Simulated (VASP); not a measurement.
# PmN (Pm-3m) in VASP: notebook

Runs on PmN. Level: LDA+U. Tasks: single point.

All numbers are computed with VASP 6.6.1; they aren't measurements. Logs are shortened: lines on timing, memory, paths and dates and some standing lists are left out, and cuts for length are marked.

## 1. The cell of the first run

It takes space group Pm-3m (No. 221, cubic). Conventional cell: a = 3.032 Å, b = 3.032 Å, c = 3.032 Å, α = 90.00°, β = 90.00°, γ = 90.00°. Pm (site symmetry m-3m) has 8 N at 2.63 Å and 6 Pm at 3.03 Å within 3.5 Å. N (site symmetry m-3m) has 8 Pm at 2.63 Å and 6 N at 3.03 Å within 3.5 Å.

## 2. Single point, LDA+U, collinear spin, ferrimagnetic start

Input file INCAR:

```
SYSTEM = PmN
PREC = Accurate ; ENCUT = 600
EDIFF = 1E-6 ; ISMEAR = 0
SIGMA = 0.05 ; LREAL = .False.
LASPH = .True. ; NELM = 200
ALGO = Normal ; ISIF = 2
LWAVE = .False. ; LCHARG = .False.
ISPIN = 2 ; MAGMOM = 4.08 -0.64
LORBIT = 11 ; NUPDOWN = 3.0
LMAXMIX = 6 ; LDAU = .True.
LDAUTYPE = 2 ; LDAUL = 3 -1
LDAUU = 5 0 ; LDAUJ = 0 0
LDAUPRINT = 1 ; GGA = CA
NBANDS = 21 ; GGA_COMPAT = .False.
```

Input file KPOINTS:

```
regular mesh
0
Gamma
  6 6 6
  0 0 0
```

Input file POSCAR:

```
PmN
1.0
    3.0319028300      0.0000000000      0.0000000000
    0.0000000000      3.0319028300      0.0000000000
    0.0000000000      0.0000000000      3.0319028300
Pm N
1 1
Direct
    0.0000000000      0.0000000000      0.0000000000
    0.5000000000      0.5000000000      0.5000000000
```

Potentials or basis: VASP PAW PBE potentials, release 64 (Pm, N).

The run is started by

```sh
$ cat potpaw_PBE.64/Pm/POTCAR potpaw_PBE.64/N/POTCAR > POTCAR
$ mpirun -np 1 vasp_std > vasp.out
```

OUTCAR:

```text
SYSTEM = PmN
   PREC = Accurate
   ENCUT = 600
   EDIFF = 1E-6
   ISMEAR = 0
   LREAL = .False.
   LASPH = .True.
   NELM = 200
   ISIF = 2
   ISPIN = 2
   LORBIT = 11
   NUPDOWN = 3.0
   GGA = CA

 ion  position               nearest neighbor table
   1  0.000  0.000  0.000-   2 2.63   2 2.63   2 2.63   2 2.63   2 2.63   2 2.63   2 2.63   2 2.63

   2  0.500  0.500  0.500-   1 2.63   1 2.63   1 2.63   1 2.63   1 2.63   1 2.63   1 2.63   1 2.63

  LATTYP: Found a simple cubic cell.
 ALAT       =     3.0319028300

  Lattice vectors:

 A1 = (   3.0319028300,   0.0000000000,   0.0000000000)
 A2 = (   0.0000000000,   3.0319028300,   0.0000000000)
 A3 = (   0.0000000000,   0.0000000000,   3.0319028300)

Analysis of symmetry for initial positions (statically):
=====================================================================
 Subroutine PRICEL returns:
 Original cell was already a primitive cell.

 Routine SETGRP: Setting up the symmetry group for a
 simple cubic supercell.

 Subroutine GETGRP returns: Found 48 space group operations
 (whereof 48 operations were pure point group operations)
 out of a pool of 48 trial point group operations.

The static configuration has the point symmetry O_h .

Analysis of symmetry for dynamics (positions and initial velocities):
=====================================================================
 Subroutine PRICEL returns:
 Original cell was already a primitive cell.

 Routine SETGRP: Setting up the symmetry group for a
 simple cubic supercell.

 Subroutine GETGRP returns: Found 48 space group operations
 (whereof 48 operations were pure point group operations)
 out of a pool of 48 trial point group operations.

The dynamic configuration has the point symmetry O_h .

Analysis of structural, dynamic, and magnetic symmetry:
=====================================================================
 Subroutine PRICEL returns:
 Original cell was already a primitive cell.

 Routine SETGRP: Setting up the symmetry group for a
 simple cubic supercell.

 Subroutine GETGRP returns: Found 48 space group operations
 (whereof 48 operations were pure point group operations)
 out of a pool of 48 trial point group operations.

The overall configuration has the point symmetry O_h .

 Subroutine INISYM returns: Found 48 space group operations
 (whereof 48 operations are pure point group operations),
 and found     1 'primitive' translations

----------------------------------------------------------------------------------------

                                     Primitive cell

  volume of cell :      27.8706

  direct lattice vectors                    reciprocal lattice vectors
     3.031902830  0.000000000  0.000000000     0.329825874  0.000000000  0.000000000
     0.000000000  3.031902830  0.000000000     0.000000000  0.329825874  0.000000000
     0.000000000  0.000000000  3.031902830     0.000000000  0.000000000  0.329825874

  length of vectors
[... 120 lines left out ...]

 onsite density matrix

spin component  1

  0.6147 -0.0000  0.4629  0.0000 -0.0000  0.0000 -0.0000
 -0.0000  0.9678 -0.0000  0.0000 -0.0000  0.0000  0.0000
  0.4629 -0.0000  0.3756 -0.0000 -0.0000 -0.0000  0.0000
  0.0000  0.0000 -0.0000  0.9732 -0.0000 -0.0000 -0.0000
 -0.0000 -0.0000 -0.0000 -0.0000  0.3756 -0.0000 -0.4629
  0.0000  0.0000 -0.0000 -0.0000 -0.0000  0.0171 -0.0000
 -0.0000  0.0000  0.0000 -0.0000 -0.4629 -0.0000  0.6147

spin component  2

  0.0150 -0.0000  0.0054 -0.0000  0.0000 -0.0000 -0.0000
 -0.0000  0.0266  0.0000 -0.0000  0.0000 -0.0000 -0.0000
  0.0054  0.0000  0.0122 -0.0000  0.0000  0.0000  0.0000
 -0.0000 -0.0000 -0.0000  0.0192  0.0000 -0.0000  0.0000
  0.0000  0.0000  0.0000  0.0000  0.0122 -0.0000 -0.0054
 -0.0000 -0.0000  0.0000 -0.0000 -0.0000  0.0081 -0.0000
 -0.0000 -0.0000  0.0000  0.0000 -0.0054 -0.0000  0.0150

 occupancies and eigenvectors

  o =  0.0081  v =  0.0000  0.0000  0.0000  0.0000  0.0000  0.0000  0.0000 -0.6123 -0.0000  0.7905  0.0000 -0.0050 -0.0073 -0.0039      0.0000  0.0000  0.0000  0.0000  0.0000  0.0000  0.0000  0.0000  0.0000  0.0000  0.0000  0.0000  0.0000  0.0000
  o =  0.0081  v =  0.0000  0.0000  0.0000  0.0000  0.0000  0.0000  0.0000 -0.0044 -0.0000  0.0057  0.0000 -0.0196  0.9997 -0.0152      0.0000  0.0000  0.0000  0.0000  0.0000  0.0000  0.0000  0.0000  0.0000  0.0000  0.0000  0.0000  0.0000  0.0000
  o =  0.0081  v =  0.0000  0.0000  0.0000  0.0000  0.0000  0.0000  0.0000 -0.0040 -0.0000  0.0051 -0.0000  0.7903  0.0248  0.6122      0.0000  0.0000  0.0000  0.0000  0.0000  0.0000  0.0000  0.0000  0.0000  0.0000  0.0000  0.0000  0.0000  0.0000
  o =  0.0171  v =  0.6124  0.0000 -0.7906 -0.0000  0.0000 -0.0000  0.0000  0.0000  0.0000  0.0000  0.0000  0.0000  0.0000  0.0000      0.0000  0.0000  0.0000  0.0000  0.0000  0.0000  0.0000  0.0000  0.0000  0.0000  0.0000  0.0000  0.0000  0.0000
  o =  0.0171  v =  0.0000 -0.0000  0.0000 -0.0000  0.2143 -0.9626  0.1660  0.0000  0.0000  0.0000  0.0000  0.0000  0.0000  0.0000      0.0000  0.0000  0.0000  0.0000  0.0000  0.0000  0.0000  0.0000  0.0000  0.0000  0.0000  0.0000  0.0000  0.0000
  o =  0.0171  v =  0.0000 -0.0000  0.0000 -0.0000  0.7610  0.2711  0.5894  0.0000  0.0000  0.0000  0.0000  0.0000  0.0000  0.0000      0.0000  0.0000  0.0000  0.0000  0.0000  0.0000  0.0000  0.0000  0.0000  0.0000  0.0000  0.0000  0.0000  0.0000
  o =  0.0192  v =  0.0000  0.0000  0.0000  0.0000  0.0000  0.0000  0.0000  0.7904 -0.0000  0.6123  0.0028 -0.0114 -0.0000  0.0148      0.0000  0.0000  0.0000  0.0000  0.0000  0.0000  0.0000  0.0000  0.0000  0.0000  0.0000  0.0000  0.0000  0.0000
  o =  0.0192  v =  0.0000  0.0000  0.0000  0.0000  0.0000  0.0000  0.0000  0.0148 -0.0000  0.0115 -0.0084  0.6122  0.0000 -0.7904      0.0000  0.0000  0.0000  0.0000  0.0000  0.0000  0.0000  0.0000  0.0000  0.0000  0.0000  0.0000  0.0000  0.0000
  o =  0.0192  v =  0.0000  0.0000  0.0000  0.0000  0.0000  0.0000  0.0000 -0.0021  0.0000 -0.0016  1.0000  0.0052  0.0000 -0.0067      0.0000  0.0000  0.0000  0.0000  0.0000  0.0000  0.0000  0.0000  0.0000  0.0000  0.0000  0.0000  0.0000  0.0000
  o =  0.0266  v =  0.0000  0.0000  0.0000  0.0000  0.0000  0.0000  0.0000 -0.0000 -1.0000 -0.0000  0.0000 -0.0000 -0.0000  0.0000      0.0000  0.0000  0.0000  0.0000  0.0000  0.0000  0.0000  0.0000  0.0000  0.0000  0.0000  0.0000  0.0000  0.0000
  o =  0.9678  v =  0.0000  1.0000 -0.0000  0.0000  0.0000 -0.0000 -0.0000  0.0000  0.0000  0.0000  0.0000  0.0000  0.0000  0.0000      0.0000  0.0000  0.0000  0.0000  0.0000  0.0000  0.0000  0.0000  0.0000  0.0000  0.0000  0.0000  0.0000  0.0000
  o =  0.9732  v =  0.0000  0.0000 -0.0000  0.9831 -0.1122 -0.0000  0.1449  0.0000  0.0000  0.0000  0.0000  0.0000  0.0000  0.0000      0.0000  0.0000  0.0000  0.0000  0.0000  0.0000  0.0000  0.0000  0.0000  0.0000  0.0000  0.0000  0.0000  0.0000
  o =  0.9732  v = -0.7906  0.0000 -0.6124 -0.0000  0.0000 -0.0000  0.0000  0.0000  0.0000  0.0000  0.0000  0.0000  0.0000  0.0000      0.0000  0.0000  0.0000  0.0000  0.0000  0.0000  0.0000  0.0000  0.0000  0.0000  0.0000  0.0000  0.0000  0.0000
  o =  0.9732  v =  0.0000 -0.0000  0.0000  0.1832  0.6020  0.0000 -0.7772  0.0000  0.0000  0.0000  0.0000  0.0000  0.0000  0.0000      0.0000  0.0000  0.0000  0.0000  0.0000  0.0000  0.0000  0.0000  0.0000  0.0000  0.0000  0.0000  0.0000  0.0000

 number of electron      20.0000012 magnetization       2.9999892

 Free energy of the ion-electron system (eV)
  ---------------------------------------------------
  ext. energy  EPLUGINS =         0.00000000
  ---------------------------------------------------
  free energy    TOTEN  =       -16.74344683 eV

  energy without entropy =      -16.74111616  energy(sigma->0) =      -16.74228150

 E-fermi :  10.5007     XC(G=0): -12.7278

 val. band max:       10.2945312178   @ k =   0.1667   0.1667   0.1667
 cond. band min:       8.0631033285   @ k =   0.3333   0.1667   0.1667
 fundamental gap:     -2.2314278893
 Fermi energy:         8.0266140931

 spin component 1

 k-point     1 :       0.0000    0.0000    0.0000
  band No.  band energies     occupation
      1     -30.2804      1.00000
      2      -9.4250      1.00000
      3      -9.4250      1.00000
      4      -9.4250      1.00000
      5      -4.5372      1.00000
      6       4.7768      1.00000
[... 469 lines left out ...]
     20      20.5247      0.00000
     21      21.8898      0.00000
 Fermi energy:        10.5007055802

 spin component 2

 k-point     1 :       0.0000    0.0000    0.0000
  band No.  band energies     occupation
      1     -28.8355      1.00000
      2      -8.3294      1.00000
      3      -8.3294      1.00000
      4      -8.3294      1.00000
      5      -5.0855      1.00000
      6       7.9643      1.00000
[... 469 lines left out ...]
     20      21.2403      0.00000
     21      22.5706      0.00000

------------------------ aborting loop because EDIFF is reached ----------------------------------------

  FORCE on cell =-STRESS in cart. coord.  units (eV):
  Direction    XX          YY          ZZ          XY          YZ          ZX
  --------------------------------------------------------------------------------------
  -------------------------------------------------------------------------------------
  Total       -0.2826644     -0.2826644     -0.2826644      0.0000000      0.0000000      0.0000000
  in kB      -16.2493464    -16.2493464    -16.2493464      0.0000000      0.0000000      0.0000000
  external PRESSURE =     -16.2493464 kB  Pullay stress =       0.0000000 kB

 VOLUME and BASIS-vectors are now :
 -----------------------------------------------------------------------------
  energy-cutoff  :      600.00
  volume of cell :       27.87
      direct lattice vectors                 reciprocal lattice vectors
     3.031902830  0.000000000  0.000000000     0.329825874  0.000000000  0.000000000
     0.000000000  3.031902830  0.000000000     0.000000000  0.329825874  0.000000000
     0.000000000  0.000000000  3.031902830     0.000000000  0.000000000  0.329825874

 POSITION                                       TOTAL-FORCE (eV/Angst)
 -----------------------------------------------------------------------------------
      0.00000      0.00000      0.00000         0.000000      0.000000      0.000000
      1.51595      1.51595      1.51595         0.000000      0.000000      0.000000
 -----------------------------------------------------------------------------------
    total drift:                                0.000000      0.000000     -0.000000

  FREE ENERGIE OF THE ION-ELECTRON SYSTEM (eV)
  ---------------------------------------------------
  free  energy   TOTEN  =       -16.7434468302 eV

  energy  without entropy=      -16.7411161615  energy(sigma->0) =      -16.74228150

 total charge

# of ion       s       p       d       f       tot
--------------------------------------------------
    1        2.004   5.576   0.792   4.041  12.414
    2        1.242   2.306   0.000   0.000   3.548
--------------------------------------------------
tot          3.246   7.882   0.792   4.041  15.962

 magnetization (x)

# of ion       s       p       d       f       tot
--------------------------------------------------
    1       -0.007  -0.002  -0.195   3.828   3.624
    2       -0.010  -0.379   0.000   0.000  -0.390
--------------------------------------------------
tot         -0.017  -0.382  -0.195   3.828   3.234
```

It took 30 s on 1 thread of Intel Xeon 8481C, shared host; peak memory 0.16 GiB.

Results:

* Free energy: -16.7434 eV
* Pressure: -1.6 GPa
* Net moment: 3.00 μB per cell
* Site moments: Pm +3.62; N -0.39 μB
* Valence electrons inside the program's atomic spheres: Pm 12.41; N 3.55

Eigenvalues of the final occupation matrices:
```csv
site,spin,trace,eigenvalues
site 1 f,1,3.94,0.02 0.02 0.02 0.97 0.97 0.97 0.97
site 1 f,2,0.11,0.01 0.01 0.01 0.02 0.02 0.02 0.03
```

Caveat: the magnetic or orbital state may not be the lowest; the PAW data sets were made with another functional, which shifts forces and pressure a little; spin-orbit coupling is left out, which moves the levels of the heavy elements; the total moment is fixed, so each spin has its own Fermi level and the state may be an excited one. The state reached can hang on the start; a lower one may exist.

## 3. Single point, LDA+U, collinear spin

Input file INCAR:

```
SYSTEM = PmN
ALGO = Normal ; EDIFF = 1E-6
ENCUT = 600 ; GGA = CA
GGA_COMPAT = .FALSE. ; ISIF = 2
ISMEAR = 0 ; ISPIN = 2
LASPH = .TRUE. ; LCHARG = .FALSE.
LDAU = .TRUE. ; LDAUJ = 0 0
LDAUL = 3 -1 ; LDAUPRINT = 1
LDAUTYPE = 2 ; LDAUU = 5 0
LMAXMIX = 6 ; LORBIT = 11
LREAL = .FALSE. ; LWAVE = .FALSE.
MAGMOM = 4.55 -0.36 ; NBANDS = 21
NELM = 200 ; NUPDOWN = 4.0
PREC = Accurate ; SIGMA = 0.05
```

Input file KPOINTS:

```
k-points
0
G
  6 6 6
  0 0 0
```

POSCAR is that of step 2.

Potentials or basis: VASP PAW PBE potentials, release 64 (Pm, N).

The run is started by

```sh
$ cat potpaw_PBE.64/Pm/POTCAR potpaw_PBE.64/N/POTCAR > POTCAR
$ mpirun -np 1 vasp_std > vasp.out
```

Run time: 35 s. Hardware: 1 thread of Intel Xeon (Emerald Rapids), shared host; peak memory 0.16 GiB.

It converged, with:

| Quantity | Value |
| --- | --- |
| Free energy | -16.0583 eV |
| Pressure | -4.8 GPa |
| Net moment | 4.00 μB per cell |
| Site moments | Pm +4.15; N -0.23 μB |
| Valence electrons inside the program's atomic spheres | Pm 12.41; N 3.57 |

Eigenvalues of the final occupation matrices:
```csv
site,spin,trace,eigenvalues
site 1 f,1,4.14,0.13 0.37 0.37 0.37 0.97 0.97 0.97
site 1 f,2,0.07,0.01 0.01 0.01 0.01 0.01 0.01 0.03
```

Caveat: the magnetic or orbital state may not be the lowest; the cell stands under tension; the PAW data sets were made with another functional, which shifts forces and pressure a little; spin-orbit coupling is left out, which moves the levels of the heavy elements; the total moment is fixed, so each spin has its own Fermi level and the state may be an excited one.
